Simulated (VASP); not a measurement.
Consider the following.

```xyz
2
Lattice="0.0000 2.2612 2.2612 2.2612 0.0000 2.2612 2.2612 2.2612 0.0000" Properties=species:S:1:pos:R:3 pbc="T T T"
Ta     0.0000     0.0000     0.0000
C      2.2612     2.2612     2.2612
```

Method: AM05 GGA, VASP's PBE PAW potentials (set 64) (plane waves; VASP). Numerical set-up: 520 eV cut-off, 14×14×14 Γ-centred mesh, first-order Methfessel-Paxton smearing of 0.10 eV, potentials Ta_pv C.

### Question
Give the stress tensor in GPa (positive for a compressed cell).

### Answer

```
-17.93    0.00    0.00
  0.00  -17.93    0.00
  0.00    0.00  -17.93
```
The pressure is its mean diagonal, -17.93 GPa.

The compound is TaC in the rock salt structure. This cell is one point of a volume scan, at 1.06 of the reference volume. The electron count is odd and the run is not spin-polarised, which forces a metal.
